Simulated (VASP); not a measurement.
Method: PBE GGA, VASP's PBE PAW potentials (set 64) (plane waves; VASP).

Input for VASP

**INCAR**
```
LREAL = Auto   # projection in real space or not
LWAVE = T
ISMEAR = 0   # Gaussian
ISPIN = 2   # spin-polarised
ALGO = Fast   # Davidson, then RMM-DIIS
ENCUT = 400
SIGMA = 0.05
GGA = PE   # PBE
LHYPERFINE = T
LCHARG = F
NELECT = 265.0
NUPDOWN = 1
NELM = 100   # most electronic steps
PREC = Normal
NELMIN = 4
LASPH = T
LORBIT = 11
MAGMOM = 64*0.0156
ISYM = 0
LMAXMIX = 6   # l cut-off of mixed one-centre charges
EDIFF = 1E-6   # SCF stop (eV)
SYSTEM = AuSi63
```

File POSCAR:
```
AuSi63
1
   10.9370747000     0.0000000000     0.0000000000
    0.0000000000    10.9370747000     0.0000000000
    0.0000000000     0.0000000000    10.9370747000
Si Au
63 1
Direct
  0.4993604339   0.0000559392   0.0014755816
  0.6270382939   0.1236547092   0.1251181387
  0.7505724604   0.2492225221   0.9994876587
  0.8762447279   0.3726045069   0.1245218343
  0.7495742568   0.9980931906   0.2510766787
  0.8746823718   0.1247826633   0.3741312451
  0.9995871792   0.9998332336   0.0010443441
  0.1261280740   0.1254346714   0.1258384798
  0.2496791384   0.2493591262   0.9996916081
  0.3741517092   0.3741325624   0.1248261917
  0.4996848820   0.5000184655   0.0001226178
  0.6260987387   0.6255434027   0.1245024524
  0.7503526265   0.7509393615   0.9995278826
  0.8740245502   0.8740805606   0.1262361994
  0.2507378999   0.0020511747   0.2514381367
  0.3762481334   0.1281610817   0.3752738681
  0.5030573846   0.2507946918   0.2481542127
  0.6265126402   0.3771519138   0.3689721607
  0.7518506499   0.4979610223   0.2471239704
  0.8743435779   0.6245196468   0.3744539529
  0.4998442619   0.0001745282   0.5006909802
  0.6248544669   0.1283819353   0.6243074634
  0.7487425690   0.2530379479   0.4966606688
  0.8738494849   0.3747956602   0.6254334405
  0.7490742953   0.0018393999   0.7489987982
  0.8747212989   0.1251853866   0.8738771525
  0.9992161953   0.5001091444   0.0014471072
  0.1237591257   0.6269583282   0.1241384866
  0.2497464608   0.7510053272   0.9997721508
  0.3731950347   0.8760622774   0.1260199962
  0.0013232870   0.2495334432   0.2503317400
  0.1262877732   0.3755035698   0.3746369861
  0.2484343680   0.5017349365   0.2469814817
  0.3728683349   0.6241639795   0.3684396556
  0.4980523431   0.7493029734   0.2483121296
  0.6241316563   0.8724671536   0.3754501690
  0.9992386604   0.9999920016   0.5016901481
  0.1259949673   0.1248647364   0.6259736372
  0.2511114155   0.2521548415   0.5025295944
  0.3709954266   0.3747603434   0.6329852986
  0.6278231518   0.6247895511   0.6315142905
  0.7488537368   0.7475199569   0.5021321427
  0.8734826383   0.8747931277   0.6263002488
  0.2505646538   0.9981291271   0.7491343936
  0.3742126344   0.1233790516   0.8747805634
  0.4980732390   0.2503085146   0.7514933839
  0.6258106772   0.3748033085   0.8748114519
  0.7520981384   0.5017475525   0.7523458062
  0.8769287099   0.6264184663   0.8757855381
  0.9998269040   0.7505504906   0.2505469793
  0.1253626079   0.8759284668   0.3749821295
  0.0001546571   0.5000356912   0.5007136095
  0.1267730353   0.6252122600   0.6254380362
  0.2516226368   0.7477631959   0.4971498308
  0.3753991009   0.8720962534   0.6249952616
  0.9996925428   0.2498269664   0.7495859138
  0.1225961066   0.3742697395   0.8766416289
  0.2475600192   0.4982063444   0.7534180982
  0.3743460863   0.6256951971   0.8747536318
  0.5026288294   0.7498793004   0.7514731018
  0.6255263150   0.8772092085   0.8753025334
  0.0010331764   0.7504936473   0.7493978865
  0.1252773573   0.8750403321   0.8743483907
  0.4988218908   0.4995458894   0.5019668498
```

File KPOINTS:
```
K-points
0
Gamma
 1 1 1
0 0 0
```

POTCAR, in this order: Si Au (PBE.64 set). Program: vasp_gam. Read from the step before: WAVECAR.

The run wrote:

OSZICAR:
```
       N       E                     dE             d eps       ncg     rms          rms(c)
DAV:   1    -0.324707544522E+03   -0.32471E+03   -0.74243E-05   880   0.196E-02    0.205E-02
RMM:   2    -0.324707539815E+03    0.47065E-05   -0.65301E-05   717   0.103E-02    0.299E-02
RMM:   3    -0.324707531566E+03    0.82495E-05   -0.18927E-05   618   0.711E-03    0.343E-03
RMM:   4    -0.324707531805E+03   -0.23926E-06   -0.43073E-06   590   0.280E-03
   1 F= -.32470753E+03 E0= -.32468754E+03  d E =-.399918E-01  mag=     1.0000
```

File OUTCAR:
```
------------------------ aborting loop because EDIFF is reached ----------------------------------------
  FORCE on cell =-STRESS in cart. coord.  units (eV):
  Direction    XX          YY          ZZ          XY          YZ          ZX
  --------------------------------------------------------------------------------------
  Total       23.7042122     22.7455573     27.7343476      0.4893687      0.1756051     -0.5353246
  in kB       29.0290333     27.8550299     33.9644825      0.5992985      0.2150523     -0.6555778
  external PRESSURE =      30.2828485 kB  Pullay stress =       0.0000000 kB
  volume of cell :     1308.29
      direct lattice vectors                 reciprocal lattice vectors
    10.937074700  0.000000000  0.000000000     0.091432127  0.000000000  0.000000000
     0.000000000 10.937074700  0.000000000     0.000000000  0.091432127  0.000000000
     0.000000000  0.000000000 10.937074700     0.000000000  0.000000000  0.091432127
 POSITION                                       TOTAL-FORCE (eV/Angst)
 -----------------------------------------------------------------------------------
      5.46154      0.00061      0.01614        -0.000524     -0.005352     -0.001502
      6.85796      1.35242      1.36843        -0.009233      0.006156      0.008578
      8.20907      2.72577     10.93147         0.002621     -0.005548      0.001902
      9.58355      4.07520      1.36190        -0.002859      0.003468      0.011269
      8.19815     10.91622      2.74604         0.001703      0.014991      0.001390
      9.56647      1.36476      4.09190        -0.004971      0.005599      0.009845
     10.93256     10.93525      0.01142        -0.000518      0.002764      0.004959
      1.37947      1.37189      1.37630         0.002369     -0.000451      0.008990
      2.73076      2.72726     10.93370        -0.003118     -0.000044     -0.009455
      4.09213      4.09192      1.36523        -0.001491     -0.007254     -0.007505
      5.46509      5.46874      0.00134         0.004699     -0.004408      0.003768
      6.84769      6.84161      1.36169         0.014617      0.004183     -0.009556
      8.20666      8.21308     10.93191         0.005451      0.000521     -0.005667
      9.55927      9.55988      1.38065         0.004672      0.001446      0.009678
      2.74234      0.02243      2.75000        -0.009875     -0.018584     -0.000540
      4.11505      1.40171      4.10440        -0.012257     -0.010043     -0.004062
      5.50198      2.74296      2.71408        -0.009329      0.003575      0.010965
      6.85222      4.12494      4.03548        -0.010025      0.002964     -0.007504
      8.22305      5.44624      2.70281        -0.011600      0.015810      0.005461
      9.56276      6.83042      4.09543        -0.002748      0.004052      0.001571
      5.46683      0.00191      5.47609         0.001677     -0.004458      0.002492
      6.83408      1.40412      6.82810         0.006639     -0.025553     -0.000030
      8.18905      2.76749      5.43201        -0.014675      0.002366     -0.002265
      9.55736      4.09917      6.84041         0.006715      0.000138     -0.009605
      8.19268      0.02012      8.19186         0.004550     -0.002915     -0.006196
      9.56689      1.36916      9.55766         0.004027     -0.005583     -0.011231
     10.92850      5.46973      0.01583        -0.001614     -0.007352      0.001284
      1.35356      6.85709      1.35771         0.006514     -0.004888      0.011798
      2.73150      8.21380     10.93458        -0.006205      0.004634      0.000768
      4.08166      9.58156      1.37829        -0.000939      0.002741      0.005714
      0.01447      2.72917      2.73790        -0.008745      0.002368      0.007380
      1.38122      4.10691      4.09743        -0.001175     -0.008892      0.001365
      2.71715      5.48751      2.70125         0.015949     -0.001790      0.004509
      4.07809      6.82653      4.02965         0.010979      0.002104     -0.019293
      5.44724      8.19518      2.71581         0.005325     -0.003889      0.004205
      6.82617      9.54224      4.10633         0.003941      0.008525      0.002084
     10.92875     10.93699      5.48702        -0.002010      0.000912      0.006354
      1.37802      1.36565      6.84632        -0.000042      0.012685     -0.013168
      2.74642      2.75784      5.49620         0.013294      0.004570     -0.009288
      4.05760      4.09878      6.92301        -0.000847     -0.002092      0.028826
      6.86655      6.83337      6.90692        -0.006209     -0.009743      0.020790
      8.19027      8.17568      5.49186        -0.003110      0.000120     -0.000337
      9.55334      9.56768      6.84989         0.002265     -0.008368     -0.000766
      2.74044     10.91661      8.19334         0.006551      0.015946     -0.009306
      4.09279      1.34941      9.56754         0.003144      0.003223     -0.002844
      5.44746      2.73764      8.21914        -0.001929     -0.009721     -0.002476
      6.84454      4.09925      9.56788        -0.002199     -0.004961      0.006498
      8.22575      5.48765      8.22846         0.005398      0.000210      0.005996
      9.59103      6.85119      9.57853        -0.002067      0.002134     -0.016481
     10.93518      8.20883      2.74025         0.004482     -0.006483      0.001973
      1.37110      9.58010      4.10121        -0.001459     -0.005890     -0.000470
      0.00169      5.46893      5.47634         0.001986     -0.003926      0.000480
      1.38653      6.83799      6.84046        -0.008677      0.005432     -0.001740
      2.75202      8.17834      5.43736         0.016480     -0.004270     -0.000157
      4.10577      9.53818      6.83562        -0.000657      0.007340     -0.008593
     10.93371      2.73238      8.19828         0.007048      0.002036     -0.007071
      1.34084      4.09342      9.58789         0.001964      0.002494     -0.007368
      2.70758      5.44892      8.24019        -0.005776      0.017433      0.001714
      4.09425      6.84328      9.56725        -0.001887      0.008936      0.003837
      5.49729      8.20149      8.21892        -0.002897      0.004885     -0.000915
      6.84143      9.59410      9.57325         0.002509      0.000942     -0.006874
      0.01130      8.20821      8.19622        -0.002411     -0.001776     -0.010640
      1.37017      9.57038      9.56281        -0.000546      0.001490     -0.011774
      5.45565      5.46357      5.49005        -0.012943     -0.004957      0.008236
 -----------------------------------------------------------------------------------
    total drift:                                0.028150     -0.003342     -0.004474
  FREE ENERGIE OF THE ION-ELECTRON SYSTEM (eV)
  ---------------------------------------------------
  free  energy   TOTEN  =      -324.7075318052 eV

  energy  without entropy=     -324.6675399967  energy(sigma->0) =     -324.68753590

 total charge

# of ion       s       p       d       tot
------------------------------------------
    1        0.743   0.959   0.000   1.702
    2        0.746   0.948   0.000   1.694
    3        0.739   0.951   0.000   1.690
    4        0.746   0.953   0.000   1.698
    5        0.739   0.949   0.000   1.688
    6        0.748   0.939   0.000   1.688
    7        0.743   0.945   0.000   1.688
    8        0.742   0.949   0.000   1.691
    9        0.738   0.951   0.000   1.689
   10        0.739   0.948   0.000   1.687
   11        0.743   0.946   0.000   1.689
   12        0.740   0.947   0.000   1.687
   13        0.738   0.951   0.000   1.689
   14        0.741   0.950   0.000   1.691
   15        0.739   0.949   0.000   1.687
   16        0.740   0.944   0.000   1.685
   17        0.743   0.941   0.000   1.685
   18        0.743   0.939   0.000   1.682
   19        0.743   0.947   0.000   1.690
   20        0.741   0.945   0.000   1.686
...
```
(Selected blocks of OUTCAR.)

The cell is charged, with a uniform compensating background.  The supercell is sampled at Γ alone, which is coarse: total energies, pressure and levels can be off, energies of defects by several tenths of an eV.

The cell is a supercell with a defect, built from Si (diamond): Au_Si, charge -2. Levels around the Fermi level lie closer together than the smearing width and are partly filled, as the entropy term of 0.04 eV shows, so this run doesn't establish a well-defined, localised charge state of the defect.
